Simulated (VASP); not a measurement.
These are PBEsol GGA, VASP's PBE PAW potentials (set 64) (plane waves; VASP) values and carry that method's errors. For the alloy's cell: Run with 520 eV cut-off, 7×7×13 Γ-centred mesh, tetrahedra with Blöchl corrections, potentials Zr_sv C Nb_sv.

```json
[
 {"end member": "NbC (rock salt)", "E (eV/atom)": "-10.9286", "V (Å³/atom)": "11.00", "gap (eV)": "0.00"},
 {"end member": "ZrC (rock salt)", "E (eV/atom)": "-10.2863", "V (Å³/atom)": "12.75", "gap (eV)": "0.00"}
]
```

An ordered cell with a fraction 0.25 of the second end member relaxes to

Nb3ZrC4 is modelled in the orthorhombic space group Cmmm (No. 65), Pearson symbol oS16. Cell: a = 6.3789 Å, b = 8.9865 Å, c = 3.1766 Å, α = β = γ = 90.00°. Zr on 2a is coordinated by 6 C at 2.279–2.284 Å and 10 Nb at 3.180–3.189 Å and 2 Zr at 3.177 Å. C1 on 4i has 5 Nb at 2.214–2.251 Å and 1 Zr at 2.279 Å (octahedral). C2 on 4h is coordinated by 4 Nb at 2.218–2.247 Å and 2 Zr at 2.284 Å (octahedral). Nb1 on 4f is coordinated by 6 C at 2.247–2.251 Å and 8 Nb at 3.177–3.189 Å and 4 Zr at 3.180 Å. Nb2 on 2b is surrounded by 6 C at 2.214–2.218 Å and 10 Nb at 3.177–3.180 Å and 2 Zr at 3.189 Å. (Neighbours: up to the widest gap in distance over summed covalent radii, below 1.35, at either atom; far metal-metal contacts left out.)
(The calculation used a cell of 8 atoms; values per cell refer to that cell.)

Question: Estimate the mixing energy, the deviation from a linear volume and the gap.

Answer: Its energy is -10.7785 eV/atom, so the mixing energy is -10 meV/atom. The volume of 11.38 Å³/atom lies -0.5 % from the linear mean. The cell is without a gap at this level.
